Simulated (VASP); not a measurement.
# AgCl (Fm-3m) in VASP: single point with HSE06

Aim: the single point of AgCl with HSE06.

Program: VASP 6.6.1. These are calculated values, not measurements. Logs are shortened: lines on timing, memory, paths and dates and some standing lists are left out, and cuts for length are marked.

## 1. The cell of the first run

Symmetry: Fm-3m, No. 225, cubic system. Conventional cell: a = 5.550 Å, b = 5.550 Å, c = 5.550 Å, α = 90.00°, β = 90.00°, γ = 90.00°. Within 3.7 Å of Ag (site symmetry m-3m) lie 6 Cl at 2.77 Å. Within 3.7 Å of Cl (site symmetry m-3m) lie 6 Ag at 2.77 Å.

## 2. Single point, HSE06

POSCAR reads:

```
AgCl
1.0
    0.0000000000      2.7750000000      2.7750000000
    2.7750000000      0.0000000000      2.7750000000
    2.7750000000      2.7750000000      0.0000000000
Ag Cl
1 1
Direct
    0.0000000000      0.0000000000      0.0000000000
    0.5000000000      0.5000000000      0.5000000000
```

INCAR.step1 reads:

```
SYSTEM = AgCl
PREC = Accurate ; ENCUT = 520
EDIFF = 1E-5 ; ISMEAR = 0
SIGMA = 0.01 ; LREAL = .FALSE.
LASPH = .TRUE. ; NELM = 80
ALGO = Normal ; ISIF = 2
LWAVE = .TRUE. ; LCHARG = .FALSE.
GGA = PE ; NBANDS = 16
LUSENCCL = .FALSE.
```

INCAR.step2 reads:

```
SYSTEM = AgCl
PREC = Accurate ; ENCUT = 520
EDIFF = 1E-7 ; ISMEAR = 0
SIGMA = 0.01 ; LREAL = .FALSE.
LASPH = .TRUE. ; NELM = 80
ALGO = Normal ; ISIF = 2
LWAVE = .FALSE. ; LCHARG = .FALSE.
GGA = PE ; LHFCALC = .TRUE.
HFSCREEN = 0.2079 ; PRECFOCK = Normal
ISTART = 1 ; NBANDS = 16
LUSENCCL = .FALSE.
```

KPOINTS reads:

```
Automatic mesh
0
G
  6 6 6
  0 0 0
```

Potentials or basis: VASP PAW PBE potentials, release 64 (Ag, Cl).

Command:

```console
cat potpaw_PBE.64/Ag/POTCAR potpaw_PBE.64/Cl/POTCAR > POTCAR
cp INCAR.step1 INCAR
mpirun -np 1 vasp_std > vasp.out
cp INCAR.step2 INCAR
mpirun -np 1 vasp_std > vasp.out
```

OUTCAR:

```text
SYSTEM = AgCl
   PREC = Accurate
   ENCUT = 520
   EDIFF = 1E-7
   ISMEAR = 0
   LREAL = .FALSE.
   LASPH = .TRUE.
   NELM = 80
   ISIF = 2
   GGA = PE
   LHFCALC = .TRUE.
   HFSCREEN = 0.2079
   PRECFOCK = Normal
   ISTART = 1

 ion  position               nearest neighbor table
   1  0.000  0.000  0.000-   2 2.77   2 2.77   2 2.77   2 2.77   2 2.77   2 2.77
   2  0.500  0.500  0.500-   1 2.77   1 2.77   1 2.77   1 2.77   1 2.77   1 2.77

  LATTYP: Found a face centered cubic cell.
 ALAT       =     5.5500000000

  Lattice vectors:

 A1 = (   0.0000000000,   2.7750000000,   2.7750000000)
 A2 = (   2.7750000000,   0.0000000000,   2.7750000000)
 A3 = (   2.7750000000,   2.7750000000,   0.0000000000)

Analysis of symmetry for initial positions (statically):
=====================================================================
 Subroutine PRICEL returns:
 Original cell was already a primitive cell.

 Routine SETGRP: Setting up the symmetry group for a
 face centered cubic supercell.

 Subroutine GETGRP returns: Found 48 space group operations
 (whereof 48 operations were pure point group operations)
 out of a pool of 48 trial point group operations.

The static configuration has the point symmetry O_h .

Analysis of symmetry for dynamics (positions and initial velocities):
=====================================================================
 Subroutine PRICEL returns:
 Original cell was already a primitive cell.

 Routine SETGRP: Setting up the symmetry group for a
 face centered cubic supercell.

 Subroutine GETGRP returns: Found 48 space group operations
 (whereof 48 operations were pure point group operations)
 out of a pool of 48 trial point group operations.

The dynamic configuration has the point symmetry O_h .

 Subroutine INISYM returns: Found 48 space group operations
 (whereof 48 operations are pure point group operations),
 and found     1 'primitive' translations

----------------------------------------------------------------------------------------

                                     Primitive cell

  volume of cell :      42.7385

  direct lattice vectors                    reciprocal lattice vectors
     0.000000000  2.775000000  2.775000000    -0.180180180  0.180180180  0.180180180
     2.775000000  0.000000000  2.775000000     0.180180180 -0.180180180  0.180180180
[... 83 lines left out ...]
   ISYM   =      3    0-nonsym 1-usesym 2-fastsym
   POTIM  = 0.5000    time-step for ionic-motion
   TEBEG  =    0.0;   TEEND  =   0.0 temperature during run
   PSTRESS=    0.0 pullay stress
   NELECT =      18.0000    total number of electrons
   NUPDOWN=      -1.0000    fix difference up-down
   EMIN   =  10.00;   EMAX   =-10.00  energy-range for DOS
   EFERMI =   0.00;   METHOD = LEGACY
   ISMEAR =     0;   SIGMA  =   0.01  broadening in eV -4-tet -1-fermi 0-gaus
   EFERMI_NEDOS =   21; number of points for ismear=-14 and -15
   IALGO  =     38    algorithm
   IMIX   =      1    mixing-type and parameters
     AMIX     =   0.40;   BMIX     =  1.00
     AMIX_MAG =   1.60;   BMIX_MAG =  1.00
  volume/ion in A,a.u.               =      21.37       144.21
  Fermi-wavevector in a.u.,A,eV,Ry     =   1.227136  2.318951 20.488505  1.505863
  Thomas-Fermi vector in A             =   2.362111
   LORBIT       =      0    0 simple, 1 ext, 2 COOP (PROOUT), +10 PAW based schemes
   GGA     = PE    functional components
   LHFCALC =     T    Hartree Fock is set to
   PRECFOCK=normal    Normal, Fast or Accurate (Low or Medium for compatibility)
   ENCUT4O =  -1.0   cutoff for four orbital integrals eV
   NKREDX  =     1    reduce k-point grid by
   NKREDY  =     1    reduce k-point grid by
   NKREDZ  =     1    reduce k-point grid by
   AEXX    =    0.2500 exact exchange contribution
   HFSCREEN=    0.2079 screening length (either q_TF or 0.3 A-1)
   HFSCREENC=   0.2079 screening length for correlation (either q_TF or 0.3 A-1)
   ENCUTFOCK=  -1.0 apply spherical cutoff to Coloumb kernel
   IVDW    =     0    specifies the selected vdW correction
   LEPSILON=     F    determine dielectric tensor
   LRPA    =     F    only Hartree local field effects (RPA)
 non-spin polarized calculation
 Gauss-broadening in eV      SIGMA  =   0.01
  energy-cutoff  :      520.00
  volume of cell :       42.74
 maximum number of plane-waves:      1167
 NGX is ok and might be reduce to    30
  NGX = 24; NGY = 24; NGZ = 24

 number of electron      18.0000005 magnetization

 Free energy of the ion-electron system (eV)
  ---------------------------------------------------
  ext. energy  EPLUGINS =         0.00000000
  ---------------------------------------------------
  free energy    TOTEN  =        -6.63861500 eV

  energy without entropy =       -6.63861500  energy(sigma->0) =       -6.63861500

 E-fermi :   2.8251     XC(G=0):  -8.2010

 val. band max:        2.7657167480   @ k =   0.5000   0.0000   0.0000
 cond. band min:       5.1573213543   @ k =   0.0000   0.0000   0.0000
 fundamental gap:      2.3916046063
 Fermi energy:         2.8250907558

 k-point     1 :       0.0000    0.0000    0.0000
  band No.  band energies     occupation
      1     -13.5004      2.00000
      2      -0.0716      2.00000
      3      -0.0716      2.00000
      4      -0.0716      2.00000
      5      -0.0695      2.00000
      6      -0.0695      2.00000
[... 281 lines left out ...]
      3      -1.4531      2.00000
      4      -1.0651      2.00000
      5       0.3425      2.00000
      6       0.3853      2.00000
[... 8 lines left out ...]
     15      18.9222      0.00000
     16      19.8043      0.00000

------------------------ aborting loop because EDIFF is reached ----------------------------------------

  FORCE on cell =-STRESS in cart. coord.  units (eV):
  Direction    XX          YY          ZZ          XY          YZ          ZX
  --------------------------------------------------------------------------------------
  -------------------------------------------------------------------------------------
  Total        0.3055095      0.3055095      0.3055095     -0.0000000      0.0000000      0.0000000
  in kB       11.4529235     11.4529235     11.4529235     -0.0000000      0.0000000      0.0000000
  external PRESSURE =      11.4529235 kB  Pullay stress =       0.0000000 kB

 VOLUME and BASIS-vectors are now :
 -----------------------------------------------------------------------------
  energy-cutoff  :      520.00
  volume of cell :       42.74
      direct lattice vectors                 reciprocal lattice vectors
     0.000000000  2.775000000  2.775000000    -0.180180180  0.180180180  0.180180180
     2.775000000  0.000000000  2.775000000     0.180180180 -0.180180180  0.180180180
     2.775000000  2.775000000  0.000000000     0.180180180  0.180180180 -0.180180180

 POSITION                                       TOTAL-FORCE (eV/Angst)
 -----------------------------------------------------------------------------------
      0.00000      0.00000      0.00000         0.000000      0.000000     -0.000000
      2.77500      2.77500      2.77500         0.000000      0.000000      0.000000
 -----------------------------------------------------------------------------------
    total drift:                               -0.000000     -0.000000     -0.000000

  FREE ENERGIE OF THE ION-ELECTRON SYSTEM (eV)
  ---------------------------------------------------
  free  energy   TOTEN  =        -6.6386149982 eV

  energy  without entropy=       -6.6386149982  energy(sigma->0) =       -6.63861500
```

OUTCAR.step1:

```text
SYSTEM = AgCl
   PREC = Accurate
   ENCUT = 520
   EDIFF = 1E-5
   ISMEAR = 0
   LREAL = .FALSE.
   LASPH = .TRUE.
[... 515 lines left out ...]
      0.00000      0.00000      0.00000         0.000000     -0.000000     -0.000000
      2.77500      2.77500      2.77500         0.000000      0.000000      0.000000
 -----------------------------------------------------------------------------------
    total drift:                               -0.000000      0.000000      0.000000

  FREE ENERGIE OF THE ION-ELECTRON SYSTEM (eV)
  ---------------------------------------------------
  free  energy   TOTEN  =        -5.3947284518 eV

  energy  without entropy=       -5.3947284518  energy(sigma->0) =       -5.39472845
```

Wall time 6.4 min (1 × NVIDIA H100 80GB with 1 thread of AMD EPYC 7R13 (Zen 3), shared host); peak memory 1.2 GiB.

Results:

```yaml
Free_energy: -6.6386 eV
Pressure: 1.1 GPa
Band_gap_on_the_k_mesh: 2.39 eV (least direct gap 4.62 eV)
```

Caveat: the PAW data sets were made with another functional, which shifts forces and pressure a little.
